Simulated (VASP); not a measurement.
# YMg3 (Pm-3m) in VASP: single point with PBEsol

Aim: the single point of YMg3 with PBEsol.

Everything below comes from runs of VASP 6.6.1. Logs are shortened: lines on timing, memory, paths and dates and some standing lists are left out, and cuts for length are marked.

### Step 1. The cell of the first run

The structure is cubic, space group Pm-3m (No. 221). The conventional cell has a = 4.626 Å, b = 4.626 Å, c = 4.626 Å, α = 90.00°, β = 90.00°, γ = 90.00°. Y (site symmetry m-3m) has 12 Mg at 3.27 Å within 4.3 Å. Mg (site symmetry 4/mmm) has 4 Y at 3.27 Å and 8 Mg at 3.27 Å within 4.3 Å.

### Step 2. Single point, PBEsol

INCAR

```
PREC     = Accurate       # precision mode
ENCUT    = 600            # plane-wave cutoff, eV
EDIFF    = 1E-6           # SCF threshold, eV
ISMEAR   = -1             # smearing method
SIGMA    = 0.05           # smearing width, eV
LREAL    = F              # projectors in reciprocal space
LASPH    = T              # aspherical terms in the spheres
NELM     = 120            # most SCF steps
ALGO     = Normal         # electronic algorithm
ISIF     = 2              # what is computed and relaxed
LWAVE    = F              # write WAVECAR
LCHARG   = F              # write CHGCAR
GGA      = PS             # functional
NBANDS   = 16             # bands
GGA_COMPAT= F
```

KPOINTS

```
regular mesh
0
Gamma
  6 6 6
```

POSCAR

```
YMg3
1.0
    4.6264297360      0.0000000000      0.0000000000
    0.0000000000      4.6264297360      0.0000000000
    0.0000000000      0.0000000000      4.6264297360
Y Mg
1 3
Direct
    0.0000000000      0.0000000000      0.0000000000
    0.0000000000      0.5000000000      0.5000000000
    0.5000000000      0.0000000000      0.5000000000
    0.5000000000      0.5000000000      0.0000000000
```

Potentials or basis: VASP PAW PBE potentials, release 64 (Y_sv, Mg).

The run is started by

```sh
$ cat potpaw_PBE.64/Y_sv/POTCAR potpaw_PBE.64/Mg/POTCAR > POTCAR
$ mpirun -np 1 vasp_std > vasp.out
```

OUTCAR:

```text
PREC = Accurate
   ENCUT = 600
   EDIFF = 1E-6
   ISMEAR = -1
   LREAL = F
   LASPH = T
   NELM = 120
   ISIF = 2
   GGA = PS

 ion  position               nearest neighbor table
   1  0.000  0.000  0.000-   2 3.27   3 3.27   4 3.27   2 3.27   3 3.27   2 3.27   4 3.27   2 3.27
                             3 3.27   4 3.27   3 3.27   4 3.27
   2  0.000  0.500  0.500-   1 3.27   3 3.27   4 3.27   1 3.27   4 3.27   1 3.27   3 3.27   1 3.27
                             3 3.27   4 3.27   4 3.27   3 3.27
   3  0.500  0.000  0.500-   1 3.27   2 3.27   4 3.27   1 3.27   4 3.27   2 3.27   4 3.27   4 3.27
                             1 3.27   2 3.27   1 3.27   2 3.27
   4  0.500  0.500  0.000-   1 3.27   2 3.27   3 3.27   2 3.27   3 3.27   1 3.27   3 3.27   3 3.27
                             1 3.27   2 3.27   2 3.27   1 3.27

  LATTYP: Found a simple cubic cell.
 ALAT       =     4.6264297360

  Lattice vectors:

 A1 = (   4.6264297360,   0.0000000000,   0.0000000000)
 A2 = (   0.0000000000,   4.6264297360,   0.0000000000)
 A3 = (   0.0000000000,   0.0000000000,   4.6264297360)

Analysis of symmetry for initial positions (statically):
=====================================================================
 Subroutine PRICEL returns:
 Original cell was already a primitive cell.

 Routine SETGRP: Setting up the symmetry group for a
 simple cubic supercell.

 Subroutine GETGRP returns: Found 48 space group operations
 (whereof 48 operations were pure point group operations)
 out of a pool of 48 trial point group operations.

The static configuration has the point symmetry O_h .

Analysis of symmetry for dynamics (positions and initial velocities):
=====================================================================
 Subroutine PRICEL returns:
 Original cell was already a primitive cell.

 Routine SETGRP: Setting up the symmetry group for a
 simple cubic supercell.

 Subroutine GETGRP returns: Found 48 space group operations
 (whereof 48 operations were pure point group operations)
 out of a pool of 48 trial point group operations.

The dynamic configuration has the point symmetry O_h .

 Subroutine INISYM returns: Found 48 space group operations
 (whereof 48 operations are pure point group operations),
 and found     1 'primitive' translations

----------------------------------------------------------------------------------------

                                     Primitive cell

  volume of cell :      99.0234

  direct lattice vectors                    reciprocal lattice vectors
     4.626429736  0.000000000  0.000000000     0.216149397  0.000000000  0.000000000
     0.000000000  4.626429736  0.000000000     0.000000000  0.216149397  0.000000000
     0.000000000  0.000000000  4.626429736     0.000000000  0.000000000  0.216149397

  length of vectors
     4.626429736  4.626429736  4.626429736     0.216149397  0.216149397  0.216149397

  position of ions in fractional coordinates (direct lattice)
     0.000000000  0.000000000  0.000000000
     0.000000000  0.500000000  0.500000000
     0.500000000  0.000000000  0.500000000
     0.500000000  0.500000000  0.000000000

  ion indices of the primitive-cell ions
   primitive index   ion index
                 1           1
                 2           2
                 3           3
                 4           4

----------------------------------------------------------------------------------------

 KPOINTS: regular mesh

Automatic generation of k-mesh.
 Grid dimensions read from file:
 generate k-points for:    6    6    6

 Generating k-lattice:

  Cartesian coordinates                     Fractional coordinates (reciprocal lattice)
     0.036024900  0.000000000  0.000000000     0.166666667  0.000000000  0.000000000
     0.000000000  0.036024900  0.000000000     0.000000000  0.166666667  0.000000000
     0.000000000  0.000000000  0.036024900     0.000000000  0.000000000  0.166666667

  Length of vectors
     0.036024900  0.036024900  0.036024900

  Shift w.r.t. Gamma in fractional coordinates (k-lattice)
     0.000000000  0.000000000  0.000000000

 Subroutine IBZKPT returns following result:
 ===========================================

 Found     20 irreducible k-points:

 Following reciprocal coordinates:
            Coordinates               Weight
  0.000000  0.000000  0.000000      1.000000
  0.166667  0.000000  0.000000      6.000000
  0.333333  0.000000  0.000000      6.000000
  0.500000  0.000000  0.000000      3.000000
  0.166667  0.166667  0.000000     12.000000
  0.333333  0.166667  0.000000     24.000000
[... 12 lines left out ...]
  0.500000  0.500000  0.333333      6.000000
  0.500000  0.500000  0.500000      1.000000
   k-points           NKPTS =     20   k-points in BZ     NKDIM =     20   number of bands    NBANDS=     16
   number of dos      NEDOS =    301   number of ions     NIONS =      4
   total plane-waves  NPLWV =  64000
   dimension x,y,z NGX =    40 NGY =   40 NGZ =   40
   dimension x,y,z NGXF=    80 NGYF=   80 NGZF=   80
   ions per type =               1   3
   NGX,Y,Z   is equivalent  to a cutoff of  14.37, 14.37, 14.37 a.u.
   NGXF,Y,Z  is equivalent  to a cutoff of  28.75, 28.75, 28.75 a.u.
 SYSTEM =  unknown system
   PREC   = accura    normal or accurate (medium, high low for compatibility)
   ISTART =      0    job   : 0-new  1-cont  2-samecut
   ICHARG =      2    charge: 1-file 2-atom 10-const
   ISPIN  =      1    spin polarized calculation?
   LNONCOLLINEAR =      F non collinear calculations
   LSORBIT =      F    spin-orbit coupling
   LASPH  =      T    aspherical Exc in radial PAW
   ENCUT  =  600.0 eV  44.10 Ry    6.64 a.u.   9.24  9.24  9.24*2*pi/ulx,y,z
   NELM   =    120;   NELMIN=  2; NELMDL= -5     # of ELM steps
   EDIFF  = 0.1E-05   stopping-criterion for ELM
   LREAL  =      F    real-space projection
   EDIFFG = 0.1E-04   stopping-criterion for IOM
   NSW    =      0    number of steps for IOM
   IBRION =     -1    ionic relax: 0-MD 1-quasi-New 2-CG
   NFREE  =      0    steps in history (QN), initial steepest desc. (CG)
   ISIF   =      2    stress and relaxation
   ISYM   =      2    0-nonsym 1-usesym 2-fastsym
   POTIM  = 0.5000    time-step for ionic-motion
   TEBEG  =    0.0;   TEEND  =   0.0 temperature during run
   PSTRESS=    0.0 pullay stress
   NELECT =      17.0000    total number of electrons
   NUPDOWN=      -1.0000    fix difference up-down
   EMIN   =  10.00;   EMAX   =-10.00  energy-range for DOS
   EFERMI =   0.00;   METHOD = LEGACY
   ISMEAR =    -1;   SIGMA  =   0.05  broadening in eV -4-tet -1-fermi 0-gaus
   EFERMI_NEDOS =   21; number of points for ismear=-14 and -15
   IALGO  =     38    algorithm
   IMIX   =      4    mixing-type and parameters
     AMIX     =   0.40;   BMIX     =  1.00
     AMIX_MAG =   1.60;   BMIX_MAG =  1.00
  volume/ion in A,a.u.               =      24.76       167.06
  Fermi-wavevector in a.u.,A,eV,Ry     =   0.909868  1.719402 11.263722  0.827860
  Thomas-Fermi vector in A             =   2.033963
   LORBIT       =      0    0 simple, 1 ext, 2 COOP (PROOUT), +10 PAW based schemes
   GGA     = PS    functional components
   LHFCALC =     F    Hartree Fock is set to
   AEXX    =    0.0000 exact exchange contribution
   IVDW    =     0    specifies the selected vdW correction
   LEPSILON=     F    determine dielectric tensor
   LRPA    =     F    only Hartree local field effects (RPA)
 non-spin polarized calculation
  energy-cutoff  :      600.00
  volume of cell :       99.02
 maximum number of plane-waves:      3362
 NGX is ok and might be reduce to    40
   NGX = 19   NGY = 19   NGZ = 19

 number of electron      17.0000001 magnetization

 Free energy of the ion-electron system (eV)
  ---------------------------------------------------
  ext. energy  EPLUGINS =         0.00000000
  ---------------------------------------------------
  free energy    TOTEN  =       -12.31312530 eV

  energy without entropy =      -12.28444472  energy(sigma->0) =      -12.29878501

 E-fermi :   2.5803     XC(G=0):  -8.9426

 val. band max:        2.5785215606   @ k =   0.5000   0.0000   0.0000
 cond. band min:       2.5893528264   @ k =   0.3333   0.1667   0.1667
 fundamental gap:      0.0108312658
 Fermi energy:         2.5802876440

 k-point     1 :       0.0000    0.0000    0.0000
  band No.  band energies     occupation
      1     -40.0121      2.00000
      2     -20.0358      2.00000
      3     -20.0358      2.00000
      4     -20.0358      2.00000
      5      -3.5481      2.00000
      6       1.6829      2.00000
[... 8 lines left out ...]
     15       8.8062      0.00000
     16       8.8062      0.00000

 k-point     2 :       0.1667    0.0000    0.0000
  band No.  band energies     occupation
      1     -40.0119      2.00000
      2     -20.0424      2.00000
      3     -20.0353      2.00000
      4     -20.0353      2.00000
      5      -3.3313      2.00000
      6       0.9697      2.00000
[... 8 lines left out ...]
     15       7.3530      0.00000
     16       8.9598      0.00000

 k-point     3 :       0.3333    0.0000    0.0000
  band No.  band energies     occupation
      1     -40.0115      2.00000
      2     -20.0556      2.00000
      3     -20.0344      2.00000
      4     -20.0344      2.00000
      5      -2.6991      2.00000
      6      -0.4084      2.00000
[... 8 lines left out ...]
     15       6.3439      0.00000
     16       8.3126      0.00000

 k-point     4 :       0.5000    0.0000    0.0000
  band No.  band energies     occupation
      1     -40.0114      2.00000
      2     -20.0621      2.00000
      3     -20.0339      2.00000
      4     -20.0339      2.00000
      5      -1.7485      2.00000
      6      -1.6467      2.00000
[... 8 lines left out ...]
     15       5.6470      0.00000
     16       7.8584      0.00000
[... 248 lines left out ...]
 k-point    18 :       0.5000    0.3333    0.3333
  band No.  band energies     occupation
      1     -40.0104      2.00000
      2     -20.0573      2.00000
      3     -20.0508      2.00000
      4     -20.0503      2.00000
      5      -0.5986      2.00000
      6      -0.0387      2.00000
[... 8 lines left out ...]
     15       7.5375      0.00000
     16       7.6133      0.00000

 k-point    19 :       0.5000    0.5000    0.3333
  band No.  band energies     occupation
      1     -40.0102      2.00000
      2     -20.0565      2.00000
      3     -20.0565      2.00000
      4     -20.0498      2.00000
      5      -0.1028      2.00000
      6       0.4075      2.00000
[... 8 lines left out ...]
     15       7.5523      0.00000
     16       7.7210      0.00000

 k-point    20 :       0.5000    0.5000    0.5000
  band No.  band energies     occupation
      1     -40.0101      2.00000
      2     -20.0557      2.00000
      3     -20.0557      2.00000
      4     -20.0557      2.00000
      5       0.5226      2.00000
      6       0.5226      2.00000
[... 8 lines left out ...]
     15       7.7152      0.00000
     16       7.7152      0.00000

------------------------ aborting loop because EDIFF is reached ----------------------------------------

  FORCE on cell =-STRESS in cart. coord.  units (eV):
  Direction    XX          YY          ZZ          XY          YZ          ZX
  --------------------------------------------------------------------------------------
  -------------------------------------------------------------------------------------
  Total       -0.0175421     -0.0175421     -0.0175421      0.0000000      0.0000000     -0.0000000
  in kB       -0.2838279     -0.2838279     -0.2838279      0.0000000      0.0000000     -0.0000000
  external PRESSURE =      -0.2838279 kB  Pullay stress =       0.0000000 kB

 VOLUME and BASIS-vectors are now :
 -----------------------------------------------------------------------------
  energy-cutoff  :      600.00
  volume of cell :       99.02
      direct lattice vectors                 reciprocal lattice vectors
     4.626429736  0.000000000  0.000000000     0.216149397  0.000000000  0.000000000
     0.000000000  4.626429736  0.000000000     0.000000000  0.216149397  0.000000000
     0.000000000  0.000000000  4.626429736     0.000000000  0.000000000  0.216149397

 POSITION                                       TOTAL-FORCE (eV/Angst)
 -----------------------------------------------------------------------------------
      0.00000      0.00000      0.00000         0.000000      0.000000      0.000000
      0.00000      2.31321      2.31321         0.000000      0.000000      0.000000
      2.31321      0.00000      2.31321         0.000000      0.000000      0.000000
      2.31321      2.31321      0.00000         0.000000      0.000000      0.000000
 -----------------------------------------------------------------------------------
    total drift:                               -0.000000      0.000000      0.000000

  FREE ENERGIE OF THE ION-ELECTRON SYSTEM (eV)
  ---------------------------------------------------
  free  energy   TOTEN  =       -12.3131253019 eV

  energy  without entropy=      -12.2844447209  energy(sigma->0) =      -12.29878501
```

Wall time 54 s (1 thread of Intel Xeon 8481C, shared host); peak memory 0.27 GiB.

Results:

* Free energy: -12.3131 eV
* Pressure: 0.0 GPa
* Band gap on the k mesh: zero (an odd number of electrons rules out a gap without spin polarisation)

Levels at points of the mesh, in eV from the Fermi level:
```csv
k point,band 6,band 7,band 8,band 9,band 10,band 11
"(0.00, 0.00, 0.00)",-0.90,-0.90,0.60,0.60,0.60,1.84
"(0.50, 0.00, 0.00)",-4.23,-0.31,0.00,0.00,2.09,2.62
"(0.50, 0.50, 0.00)",-2.42,-2.42,-2.26,0.63,0.63,2.37
"(0.50, 0.50, 0.50)",-2.06,-2.06,-1.39,-0.55,-0.55,-0.55
```

Caveat: the PAW data sets were made with another functional, which shifts forces and pressure a little.
